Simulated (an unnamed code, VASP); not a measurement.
# Two plane-wave programs on Y2C

```
Y C
1.0
     3.52153    0.00000    0.00000
    -1.76077    3.04974    0.00000
     0.00000    0.00000   30.00000
Y C
2 1
Cartesian
  0.0000 2.0332 16.3545
  1.7608 1.0166 13.6455
  0.0000 0.0000 15.0000
```

The cell was built by a generator and needn't be a form met in nature.

Alike in both runs: functional PBE; dispersion D3(BJ); k mesh 15 × 15 × 1; occupations gaussian, width 0.1 eV; no spin polarisation.

The unnamed code relaxed the structure, and its values are those at the end. VASP's run is a single point on that final structure, the one shown.

|  | VASP | unnamed code |
| --- | --- | --- |
| version | VASP 6.6.1 | unnamed code |
| potentials or method | VASP PAW PBE potentials, release 64 (Y_sv, C) | scalar-relativistic, plane waves, PAW |
| plane-wave cutoff (eV) | 520 | 420 |
| valence electrons in the cell | 26 | 26 |

```csv
,VASP,unnamed code,unnamed code less VASP
gap on the k mesh at the Fermi level (eV),none,none,-
"work function, face that differs most (eV)",3.87,3.87,+0.008
```

A gap of «none» marks a metal or a gap that the smearing closes.
